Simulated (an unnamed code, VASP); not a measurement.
# As2PtS2 in two plane-wave programs, part 2 of 2

One calculation is typed for both programs; each brings its own data sets. How far apart do they land? The cell is taken from a series of runs on this material, whose earlier steps may have relaxed, scaled, displaced or heated it; both programs get it as it stands.

VASP 6.6.1 and the unnamed code.

So far: Set-up; VASP: single point, PBE, pair 1; the unnamed code: single point, PBE, pair 1; Comparison; Further runs; the unnamed code: single point, PBE, pair 2.

**7. VASP: single point, PBE, pair 2**

Level of this step: PBE; plane waves and PAW (Pt, S, As) (VASP).

The same cell, functional, mesh and smearing now go to VASP, with its own data sets.

Contents of INCAR:

```
SYSTEM = As2PtS2
PREC = Accurate
ENCUT = 400
EDIFF = 1E-06
NELM = 120
ISMEAR = -1
SIGMA = 0.02
LREAL = .FALSE.
ALGO = Normal
GGA = PE
NBANDS = 22
LASPH = .TRUE.
LORBIT = 11
LWAVE = .FALSE.
LCHARG = .FALSE.
ISIF = 2
LDIPOL = .TRUE.
IDIPOL = 3
DIPOL = 0.5 0.5 0.496
LVHAR = .TRUE.
GGA_COMPAT = .FALSE.
EFERMI = MIDGAP
NELMDL = -8
KPAR = 2
```

Contents of POSCAR:

```
As2PtS2
1.0
    3.6008887354      0.0000000000      0.0000000000
   -1.8004443677      3.1184611211      0.0000000000
    0.0000000000      0.0000000000     35.1000000000
Pt S As
1 2 2
Direct
    0.0000000000      0.0000000000      0.4502861351
    0.3333333333      0.6666666667      0.4844125448
    0.6666666667      0.3333333333      0.4152999303
    0.0000000000      0.0000000000      0.5847000697
    0.6666666667      0.3333333333      0.5459293210
```

Contents of KPOINTS:

```
Automatic mesh
0
Gamma
6 6 1
0 0 0
```

Potentials, in the order of the species: Pt, S and As (PBE family, release 64).

The run is started by

```
mpirun -np 2 vasp_std
```

Numbers of over 12 decimals in the logs are rounded to 6 here.

Output:

```text
[... set-up lines as in an earlier step ...]
 entering main loop
       N       E                     dE             d eps       ncg     rms          rms(c)
DAV:   1     0.236638169113E+03    0.23664E+03   -0.89421E+03   308   0.854E+02
DAV:   2     0.433745654716E+01   -0.23230E+03   -0.22313E+03   484   0.181E+02
DAV:   3    -0.251523646353E+02   -0.29490E+02   -0.28815E+02   376   0.774E+01
DAV:   4    -0.260178189750E+02   -0.86545E+00   -0.85615E+00   444   0.151E+01
[...]
DAV:  26    -0.246536939557E+02   -0.31687E-05   -0.60007E-08   252   0.103E-03    0.355E-04
DAV:  27    -0.246536968544E+02   -0.28987E-05   -0.75866E-08   258   0.640E-04    0.415E-04
DAV:  28    -0.246536974936E+02   -0.63922E-06   -0.14365E-08   238   0.317E-04
   1 F= -.24653697E+02 E0= -.24653697E+02  d E =-.938486E-07
```

Hardware: 2 MPI ranks of Intel Xeon Platinum 8488C (Sapphire Rapids), shared host.

Parts of OUTCAR (step 7):

```text
  Total        1.6693700      1.6693700      1.0813159     -0.0000000      0.0000000      0.0000000
  in kB        6.7858776      6.7858776      4.3954770     -0.0000000      0.0000000      0.0000000
  external PRESSURE =       5.9890774 kB  Pullay stress =       0.0000000 kB

 POSITION                                       TOTAL-FORCE (eV/Angst)
 -----------------------------------------------------------------------------------
      0.00000      0.00000     15.80504        -0.000000      0.000000     -0.113527
     -0.00000      2.07897     17.00288        -0.000000     -0.000000     -0.055207
      1.80044      1.03949     14.57703        -0.000000      0.000000     -0.070317
      0.00000      0.00000     20.52297         0.000000     -0.000000      0.213513
      1.80044      1.03949     19.16212         0.000000      0.000000      0.025538
 -----------------------------------------------------------------------------------
    total drift:                               -0.000000      0.000000      0.000378

  FREE ENERGIE OF THE ION-ELECTRON SYSTEM (eV)
  ---------------------------------------------------
  free  energy   TOTEN  =       -24.6536974936 eV

  energy  without entropy=      -24.6536973998  energy(sigma->0) =      -24.65369745

[... 1 part as in an earlier step ...]

[... 2 further parts left out ...]
[key lines of the parts left out:]
E-fermi :  -1.8813
```

**8. Differences**

What differs besides the data sets and the points named for the pairs above, as far as they apply: the data sets hold 60 valence electrons in the unnamed code (on its PAW soft_1 files) and 32 in VASP. Total energies have different zeros and are not compared.

The two programs side by side:

```
              quantity  unnamed  VASP  difference
gap on the k mesh (eV)   0.551  0.551       0.000
```

Forces (eV/Å; atoms numbered as in POSCAR):

```csv
atom,"unnamed code x, y, z","VASP x, y, z"
Pt1,"0.000, 0.000, -0.106","0.000, 0.000, -0.114"
S2,"0.000, 0.000, -0.027","0.000, 0.000, -0.055"
S3,"0.000, 0.000, -0.107","0.000, 0.000, -0.070"
As4,"0.000, 0.000, 0.134","0.000, 0.000, 0.214"
As5,"0.000, 0.000, 0.106","0.000, 0.000, 0.026"
```

The forces differ by 32 meV/Å r.m.s., which is 47.2 % of the r.m.s. force of 0.067 eV/Å (both taken over all components). A gap on the mesh is an upper bound, since the band edges may lie between its points; neither run holds spin-orbit coupling, which can move the band edges of a compound of Pt. Where the cell holds vacuum, a pressure given here is an average over it and none of the material.

**9. VASP: single point, PBE, spin-orbit coupling**

With cell and atoms fixed, the geometry can't cause a difference; cores, projectors, grids and the points listed under the comparison can.

Edit INCAR of step 7 so:

```diff
@@ -4,3 +4,3 @@
 EDIFF = 1E-06
-NELM = 120
+NELM = 200
 ISMEAR = -1
@@ -10,4 +10,9 @@
 GGA = PE
-NBANDS = 22
+LNONCOLLINEAR = .TRUE.
+MAGMOM = 0 0 0 0 0 0 0 0 0 0 0 0 0 0 0
+NBANDS = 44
+GGA_COMPAT = .FALSE.
 LASPH = .TRUE.
+LSORBIT = .TRUE.
+LMAXMIX = 4
 LORBIT = 11
@@ -20,3 +25,2 @@
 LVHAR = .TRUE.
-GGA_COMPAT = .FALSE.
 EFERMI = MIDGAP
```

POSCAR is that of step 7.

KPOINTS is that of step 7.

The run is started by

```
mpirun -np 2 vasp_ncl
```

Output:

```text
[... set-up lines as in an earlier step ...]
 entering main loop
       N       E                     dE             d eps       ncg     rms          rms(c)
DAV:   1     0.238889377484E+03    0.23889E+03   -0.91123E+03   904   0.865E+02
DAV:   2     0.850577333804E+01   -0.23038E+03   -0.21815E+03  1308   0.189E+02
DAV:   3    -0.253752883559E+02   -0.33881E+02   -0.33259E+02  1132   0.807E+01
DAV:   4    -0.264685994208E+02   -0.10933E+01   -0.10791E+01  1160   0.166E+01
[...]
DAV:  27    -0.250599261227E+02   -0.32750E-05   -0.49073E-08   660   0.782E-04    0.191E-04
DAV:  28    -0.250599281689E+02   -0.20462E-05   -0.47159E-08   676   0.453E-04    0.129E-04
DAV:  29    -0.250599287267E+02   -0.55786E-06   -0.13596E-08   612   0.340E-04
   1 F= -.25059929E+02 E0= -.25059929E+02  d E =-.146008E-06  mag=    -0.0000     0.0000     0.0000
```

OUTCAR, selected parts (step 9):

```text
  Total        1.7339234      1.7339234      1.1968410      0.0000000     -0.0000000      0.0000000
  in kB        7.0482830      7.0482830      4.8650789      0.0000000     -0.0000000      0.0000000
  external PRESSURE =       6.3205483 kB  Pullay stress =       0.0000000 kB

 POSITION                                       TOTAL-FORCE (eV/Angst)
 -----------------------------------------------------------------------------------
      0.00000      0.00000     15.80504        -0.000000      0.000000     -0.128398
     -0.00000      2.07897     17.00288         0.000000     -0.000000     -0.020872
      1.80044      1.03949     14.57703        -0.000000      0.000000     -0.099880
      0.00000      0.00000     20.52297         0.000000     -0.000000      0.217514
      1.80044      1.03949     19.16212        -0.000000     -0.000000      0.031636
 -----------------------------------------------------------------------------------
    total drift:                               -0.000000      0.000000      0.000358

  FREE ENERGIE OF THE ION-ELECTRON SYSTEM (eV)
  ---------------------------------------------------
  free  energy   TOTEN  =       -25.0599287267 eV

  energy  without entropy=      -25.0599285807  energy(sigma->0) =      -25.05992865

 magnetization (x)
# of ion       s       p       d       tot
------------------------------------------
    1        0.000   0.000   0.000   0.000
    2        0.000   0.000   0.000   0.000
    3        0.000   0.000   0.000   0.000
    4        0.000   0.000  -0.000   0.000
    5        0.000   0.000  -0.000  -0.000
--------------------------------------------------
tot          0.000   0.000   0.000   0.000

 magnetization (y)
# of ion       s       p       d       tot
------------------------------------------
    1        0.000   0.000   0.000   0.000
    2        0.000   0.000   0.000   0.000
    3        0.000   0.000   0.000   0.000
    4        0.000   0.000   0.000   0.000
    5        0.000   0.000   0.000   0.000
--------------------------------------------------
tot          0.000   0.000   0.000   0.000

 magnetization (z)
# of ion       s       p       d       tot
------------------------------------------
    1        0.000   0.000   0.000   0.000
    2        0.000   0.000   0.000   0.000
    3        0.000   0.000   0.000   0.000
    4       -0.000   0.000   0.000   0.000
    5       -0.000   0.000  -0.000  -0.000
--------------------------------------------------
tot         -0.000   0.000  -0.000   0.000

[... 1 part as in an earlier step ...]

[... 2 further parts left out ...]
[key lines of the parts left out:]
E-fermi :  -1.8751
```

**10. The unnamed code: single point, PBE, spin-orbit coupling**

The same cell, functional, mesh and smearing now go to the unnamed code, which takes its cutoff from its data sets.

The cell is taken from a series of runs on this material, whose earlier steps may have relaxed, scaled, displaced or heated it; both programs get it as it stands.

Contents of input.yaml:

```yaml
crystal:
  lattice:
    - [3.6008887354, 0.0, 0.0]
    - [-1.8004443677, 3.1184611211, 0.0]
    - [0.0, 0.0, 35.1]
  atoms:
    - { symbol: Pt, position: [0.0, 0.0, 0.4502861351] }
    - { symbol: S, position: [0.3333333333, 0.6666666667, 0.4844125448] }
    - { symbol: S, position: [0.6666666667, 0.3333333333, 0.4152999303] }
    - { symbol: As, position: [0.0, 0.0, 0.5847000697] }
    - { symbol: As, position: [0.6666666667, 0.3333333333, 0.545929321] }
  periodic: [true, true, false]
kpoints:
  mp_grid: { grid: [6, 6, 1] }
  band_path:
    path:
      - [0.0, 0.0, 0.0]
      - [0.5, 0.0, 0.0]
      - [0.3333333333, 0.3333333333, 0.0]
      - [0.0333333333, 0.0333333333, 0.0]
      - [0.3, 0.0, 0.0]
      - [0.1, 0.1, 0.0]
    npoints: 1
hamiltonian:
  xc: pbe
  pseudopotentials: { kind: paw_fr, paw: { folder: soft_1 } }
scf:
  occupations: { method: fermi_dirac, width: 0.02 }
  n_extra_bands: 10
magnetization:
  noncollinear: true
  spin_orbit: true
output:
  eigenvalues: true
  forces: true
  stress: true
```

The run is started by

```
dft run input.yaml --threads 4 --pin off --max-ram 17510MiB --backend cpu --events-out ev --progress --plain --runs-dir out
```

Output:

```text
[...]
non-collinear run that drives no moment, with spin-orbit: no starting moment large enough to seed its density (crystal.atoms[].spin), no starting occupations that ask for one, no magnetisation constraint and no magnetic field, so the semilocal B_xc is pinned to zero
Crystal: 5 atoms, lattice volume = 394.146 Å³
[...]
k-point 1: bands = [... 56 lower, -6.2670, -6.2573, -5.2950, -5.1734, -3.9031, -3.8174, -3.5315, -3.5169, ... 6 higher]
  k-point 2: bands = [... 56 lower, -6.8405, -6.7613, -5.9182, -5.9013, -4.3573, -4.3251, -3.5942, -3.5935, ... 6 higher]
  k-point 6: bands = [... 56 lower, -7.1974, -6.9141, -6.8966, -6.7169, -4.3837, -4.2398, -3.8413, -3.7416, ... 6 higher]
[key lines of the parts left out:]
SCF converged after 10 iterations
Magnetization: |M| = 0.0000 μB,  M = (+0.0000, +0.0000, +0.0000) μB
Free energy (F): -24077.041913 eV
Fermi energy:    -4.648533 eV
P = ½ c Tr σ = 2.5139 N/m
```

The job ended after 34 s (4 threads of Arm Neoverse V1, shared host; peak memory 2.2 GiB).

**11. Differences**

What differs besides the data sets and the points named for the pairs above, as far as they apply: spin-orbit coupling enters by fully relativistic files in the unnamed code and inside the spheres in VASP; the data sets hold 60 valence electrons in the unnamed code (on its PAW fully relativistic soft_1 files) and 32 in VASP. Total energies have different zeros and are not compared.

The two programs side by side:

| quantity | unnamed code | VASP | difference |
| --- | --- | --- | --- |
| gap on the k mesh (eV) | 0.513 | 0.508 | +0.004 |

Forces (eV/Å; atoms numbered as in POSCAR):

```
atom       unnamed x, y, z          VASP x, y, z
 Pt1  0.000, 0.000, -0.122  0.000, 0.000, -0.128
  S2  0.000, 0.000, -0.009  0.000, 0.000, -0.021
  S3  0.000, 0.000, -0.122  0.000, 0.000, -0.100
 As4   0.000, 0.000, 0.137   0.000, 0.000, 0.218
 As5   0.000, 0.000, 0.116   0.000, 0.000, 0.032
```

The forces differ by 31 meV/Å r.m.s., which is 43.5 % of the r.m.s. force of 0.071 eV/Å (both taken over all components). A gap on the mesh is an upper bound, since the band edges may lie between its points. Where the cell holds vacuum, a pressure given here is an average over it and none of the material.

**12. Summary of results**

| Item | Value |
| --- | --- |
| r.m.s. force difference (single point, PBE, pair 1) | 32 meV/Å |
| r.m.s. force difference (single point, PBE, pair 2) | 32 meV/Å |
| r.m.s. force difference (single point, PBE, spin-orbit coupling) | 31 meV/Å |

What this shows: The r.m.s. force difference is 32 meV/Å (single point, PBE, pair 1), beyond the 12 meV/Å picked in this series as the mark of a large difference. The data sets hold unlike numbers of valence electrons (60 in the unnamed code and 32 in VASP), so part of the differences may come from the potentials. Single point, PBE, pair 1, VASP with the data sets Pt_sv_GW, S and As_d and a cutoff of 520 eV: r.m.s. force difference goes from 32 to 9.7 meV/Å; the difference in gap on the k mesh goes from 0.0012 to -0.0048 eV. What causes the difference of the single point, PBE, pair 2 pair stays open here. What causes the difference of the single point, PBE, spin-orbit coupling pair stays open here. Pairs 1 and 2 hold one cell, so they aren't independent. How closely two codes agree says nothing of how well the functional describes the real material.

[Lines on the potential files, build, host, timing and source positions are cut from VASP's logs without a mark.]

[Logs are printed without paths, hosts, clocks, repeated set-up lines and the standing remarks that a program may print on its own settings, such as how far it seeks lower states.]

[Hosts, paths, dates, database ids (printed as entryN), source tags and the programs' standing remarks are cut or masked in the printed files.]

[VASP runs that did not converge can be left out without a line of their own.]
